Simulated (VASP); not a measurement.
# SrGeB (SrGeB in the AlB2 type) (P-6m2) in VASP: vibrations by perturbation theory with PBE

Aim: the vibrations by perturbation theory of SrGeB (SrGeB in the AlB2 type) with PBE.

All numbers are computed with VASP 6.6.1; they aren't measurements. Logs are shortened: lines on timing, memory, paths and dates and some standing lists are left out, and cuts for length are marked.

### Step 1. The cell of the first run

The structure is hexagonal, space group P-6m2 (No. 187). Conventional cell: a = 3.715 Å, b = 3.715 Å, c = 4.725 Å, α = 90.00°, β = 90.00°, γ = 120.00°. Within 4.2 Å of Sr (site symmetry -6m2) lie 6 B at 3.19 Å and 6 Ge at 3.19 Å and 6 Sr at 3.71 Å. B (site symmetry -6m2) has 3 Ge at 2.14 Å within 2.8 Å. Ge (site symmetry -6m2) has 3 B at 2.14 Å within 2.8 Å.

### Step 2. Vibrations by perturbation theory, PBE

File INCAR:

```
PREC = Accurate
ENCUT = 520
EDIFF = 1E-8
ISMEAR = 1
SIGMA = 0.2
LREAL = False
LASPH = True
NELM = 100
ALGO = Normal
ISIF = 2
LWAVE = False
LCHARG = False
GGA = PE
IBRION = 8
NSW = 1
```

File KPOINTS:

```
regular mesh
0
Gamma
  6 6 4
```

File POSCAR:

```
SrGeB
1.0
    3.7146957514     -0.0000023556      0.0000000000
   -1.8573458357      3.2170220658      0.0000000000
    0.0000000000      0.0000000000      4.7250452930
Sr B Ge
1 1 1
Direct
    0.0000000000      0.0000000000      0.0000000000
    0.3333333333      0.6666666667      0.5000000000
    0.6666666667      0.3333333333      0.5000000000
```

Potentials or basis: VASP PAW PBE potentials, release 64 (Sr_sv, B, Ge_d).

Started as:

```console
cat potpaw_PBE.64/Sr_sv/POTCAR potpaw_PBE.64/B/POTCAR potpaw_PBE.64/Ge_d/POTCAR > POTCAR
mpirun -np 1 vasp_std > vasp.out
```

OUTCAR:

```text
PREC = Accurate
   ENCUT = 520
   EDIFF = 1E-8
   ISMEAR = 1
   LREAL = False
   LASPH = True
   NELM = 100
   ISIF = 2
   GGA = PE
   IBRION = 8
   NSW = 1

 ion  position               nearest neighbor table
   1  0.000  0.000  0.000-   2 3.19   3 3.19   2 3.19   3 3.19   2 3.19   2 3.19   3 3.19   3 3.19
                             3 3.19   3 3.19   2 3.19   2 3.19
   2  0.333  0.667  0.500-   3 2.14   3 2.14   3 2.14   1 3.19   1 3.19   1 3.19   1 3.19   1 3.19
                             1 3.19
   3  0.667  0.333  0.500-   2 2.14   2 2.14   2 2.14   1 3.19   1 3.19   1 3.19   1 3.19   1 3.19
                             1 3.19

  LATTYP: Found a hexagonal cell.
 ALAT       =     3.7146957514
 C/A-ratio  =     1.2719871584

  Lattice vectors:

 A1 = (   3.7146957514,  -0.0000023556,   0.0000000000)
 A2 = (  -1.8573458357,   3.2170220658,   0.0000000000)
 A3 = (   0.0000000000,   0.0000000000,   4.7250452930)

Analysis of symmetry for initial positions (statically):
=====================================================================
 Subroutine PRICEL returns:
 Original cell was already a primitive cell.

 Routine SETGRP: Setting up the symmetry group for a
 hexagonal supercell.

 Subroutine GETGRP returns: Found 12 space group operations
 (whereof 12 operations were pure point group operations)
 out of a pool of 24 trial point group operations.

The static configuration has the point symmetry D_3h.

Analysis of symmetry for dynamics (positions and initial velocities):
=====================================================================
 Subroutine PRICEL returns:
 Original cell was already a primitive cell.

 Routine SETGRP: Setting up the symmetry group for a
 hexagonal supercell.

 Subroutine GETGRP returns: Found 12 space group operations
 (whereof 12 operations were pure point group operations)
 out of a pool of 24 trial point group operations.

The dynamic configuration has the point symmetry D_3h.

 Subroutine INISYM returns: Found 12 space group operations
 (whereof 12 operations are pure point group operations),
 and found     1 'primitive' translations

----------------------------------------------------------------------------------------

                                     Primitive cell

  volume of cell :      56.4655

  direct lattice vectors                    reciprocal lattice vectors
     3.714695751 -0.000002356  0.000000000     0.269201149  0.155423128  0.000000000
    -1.857345836  3.217022066  0.000000000     0.000000197  0.310846598  0.000000000
     0.000000000  0.000000000  4.725045293     0.000000000  0.000000000  0.211638183

  length of vectors
     3.714695751  3.714695751  4.725045293     0.310846598  0.310846598  0.211638183

  position of ions in fractional coordinates (direct lattice)
     0.000000000  0.000000000  0.000000000
     0.333333333  0.666666667  0.500000000
     0.666666667  0.333333333  0.500000000

  ion indices of the primitive-cell ions
   primitive index   ion index
                 1           1
                 2           2
                 3           3

----------------------------------------------------------------------------------------

 KPOINTS: regular mesh

Automatic generation of k-mesh.
 Grid dimensions read from file:
 generate k-points for:    6    6    4
[... 93 lines left out ...]
  energy-cutoff  :      520.00
  volume of cell :       56.47
 maximum number of plane-waves:      1534
 NGX is ok and might be reduce to    28
   NGX = 13   NGY = 13   NGZ = 17

--------------------------------------- Ionic step        1  -------------------------------------------

 number of electron      27.0000001 magnetization

 Free energy of the ion-electron system (eV)
  ---------------------------------------------------
  ext. energy  EPLUGINS =         0.00000000
  ---------------------------------------------------
  free energy    TOTEN  =       -13.36437522 eV

  energy without entropy =      -13.35859601  energy(sigma->0) =      -13.36244882

 E-fermi :   4.9717     XC(G=0): -10.3099

 val. band max:        4.9259453064   @ k =   0.1667  -0.0000   0.0000
 cond. band min:       4.9893007694   @ k =   0.3333   0.0000   0.2500
 fundamental gap:      0.0633554630
 Fermi energy:         4.9717068562

 k-point     1 :       0.0000    0.0000    0.0000
  band No.  band energies     occupation
      1     -30.1862      2.00000
      2     -19.4135      2.00000
      3     -19.3863      2.00000
      4     -19.3863      2.00000
      5     -19.3778      2.00000
      6     -19.3778      2.00000
[... 399 lines left out ...]
      6     -19.3711      2.00000
[... 9 lines left out ...]
     16      10.0038      0.00000
     17      10.1010      0.00000

------------------------ aborting loop because EDIFF is reached ----------------------------------------

  FORCE on cell =-STRESS in cart. coord.  units (eV):
  Direction    XX          YY          ZZ          XY          YZ          ZX
  --------------------------------------------------------------------------------------
  -------------------------------------------------------------------------------------
  Total       -0.0020414     -0.0020414      0.1874525      0.0000000      0.0000000     -0.0000000
  in kB       -0.0579233     -0.0579233      5.3188623      0.0000000      0.0000000     -0.0000000
  external PRESSURE =       1.7343386 kB  Pullay stress =       0.0000000 kB

 VOLUME and BASIS-vectors are now :
 -----------------------------------------------------------------------------
  energy-cutoff  :      520.00
  volume of cell :       56.47
      direct lattice vectors                 reciprocal lattice vectors
     3.714695751 -0.000002356  0.000000000     0.269201149  0.155423128  0.000000000
    -1.857345836  3.217022066  0.000000000     0.000000197  0.310846598  0.000000000
     0.000000000  0.000000000  4.725045293     0.000000000  0.000000000  0.211638183

 POSITION                                       TOTAL-FORCE (eV/Angst)
 -----------------------------------------------------------------------------------
      0.00000      0.00000      0.00000        -0.000000     -0.000000      0.000000
      0.00000      2.14468      2.36252         0.000000      0.000000      0.000000
      1.85735      1.07234      2.36252        -0.000000     -0.000000      0.000000
 -----------------------------------------------------------------------------------
    total drift:                                0.000002     -0.000001      0.000000

  FREE ENERGIE OF THE ION-ELECTRON SYSTEM (eV)
  ---------------------------------------------------
  free  energy   TOTEN  =       -13.3643752233 eV

  energy  without entropy=      -13.3585960069  energy(sigma->0) =      -13.36244882

[... ionic steps 2 to 9 ...]

--------------------------------------- Ionic step       10  -------------------------------------------

------------------------ aborting loop because EDIFF is reached ----------------------------------------

[... ionic steps 11 to 11 ...]

--------------------------------------- Ionic step       12  -------------------------------------------

 Free energy of the ion-electron system (eV)
  ---------------------------------------------------
  ---------------------------------------------------
  free energy    TOTEN  =        -0.20059998 eV

  energy without entropy =       -0.20059998

------------------------ aborting loop because EDIFF is reached ----------------------------------------

 INTERNAL STRAIN TENSOR  FOR ION    3  DIRECTION 3   (eV/Angst):
 -----------------------------------------------------------------------------
    -0.00483  0.00000  0.00000
    -0.00000 -0.00483 -0.00000
     0.00000  0.00000  0.00787

 INTERNAL STRAIN TENSOR FOR ION    3 for displacements in x,y,z  (eV/Angst):
          X           Y           Z          XY          YZ          ZX
  --------------------------------------------------------------------------------
  x     0.00000    -0.00000    -0.00000     1.52024     0.00000     0.00000
  y     1.52024    -1.52024     0.00000    -0.00000     0.00000     0.00000
  z     0.00000     0.00000     0.00000     0.00000    -0.00000     0.00000

 SECOND DERIVATIVES (NOT SYMMETRIZED)
 ------------------------------------
               1X          1Y          1Z          2X          2Y          2Z          3X          3Y          3Z
  1X    -3.426132    0.000000    0.000000    0.988212   -0.000000    0.000000    2.437921   -0.000000    0.000000
  1Y     0.000000   -3.426132    0.000000   -0.000000    0.988212    0.000000   -0.000000    2.437921    0.000000
  1Z     0.000000    0.000000   -5.346825   -0.000000   -0.000000    0.781917    0.000000   -0.000000    4.564908
  2X     0.968409   -0.000000    0.000000  -12.105524    0.000000    0.000000   11.137116   -0.000000    0.000000
  2Y    -0.000000    0.968409    0.000000    0.000000  -12.105524    0.000000   -0.000000   11.137116    0.000000
  2Z    -0.000000    0.000000    0.780794    0.000000    0.000000   -0.355159    0.000000   -0.000000   -0.425636
  3X     2.397599   -0.000000    0.000000   11.111892   -0.000000    0.000000  -13.509492    0.000000    0.000000
  3Y    -0.000000    2.397599    0.000000   -0.000000   11.111892    0.000000    0.000000  -13.509492    0.000000
  3Z     0.000000   -0.000000    4.610343    0.000000    0.000000   -0.374612    0.000000    0.000000   -4.235731

 Eigenvectors and eigenvalues of the dynamical matrix
 ----------------------------------------------------

   1 f  =   17.590501 THz   110.524378 2PiTHz  586.755959 cm-1    72.748434 meV
             X         Y         Z           dx          dy          dz
      0.000000  0.000000  0.000000     0.015708   -0.001723   -0.000000
      0.000001  2.144681  2.362523    -0.933012    0.102329   -0.000000
      1.857349  1.072339  2.362523     0.342572   -0.037572   -0.000000
[... 43 lines left out ...]
   9 f/i=    0.070935 THz     0.445697 2PiTHz    2.366135 cm-1     0.293363 meV
             X         Y         Z           dx          dy          dz
      0.000000  0.000000  0.000000     0.000000   -0.000000    0.717439
      0.000001  2.144681  2.362523     0.000000   -0.000000    0.276247
      1.857349  1.072339  2.362523     0.000000   -0.000000    0.639507

--------------------------------------------------------------------------------------------------------

 ELASTIC MODULI CONTR FROM IONIC RELAXATION (kBar)
 Direction    XX          YY          ZZ          XY          YZ          ZX
 --------------------------------------------------------------------------------
 XX         -86.6304     86.6304     -0.0000      0.0000     -0.0000      0.0000
 YY          86.6304    -86.6304      0.0000      0.0000      0.0000     -0.0000
 ZZ          -0.0000      0.0000     -0.0000     -0.0000     -0.0000      0.0000
 XY           0.0000      0.0000     -0.0000    -86.6304     -0.0000      0.0000
 YZ          -0.0000      0.0000     -0.0000     -0.0000     -0.0000      0.0000
 ZX           0.0000     -0.0000      0.0000      0.0000      0.0000     -0.0000
 --------------------------------------------------------------------------------
```

Wall time 9.8 min (1 thread of Intel Xeon 6975P-C (Granite Rapids), shared host); peak memory 0.33 GiB.

What came out:

```
Highest phonon frequency at Γ, LO-TO splitting left out : 587 cm⁻¹
```

Phonon frequencies in cm⁻¹ (negative: imaginary):
```tsv
q point	frequencies
(0.000, 0.000, 0.000)	-2 -1 -1 85 146 146 185 587 587
```
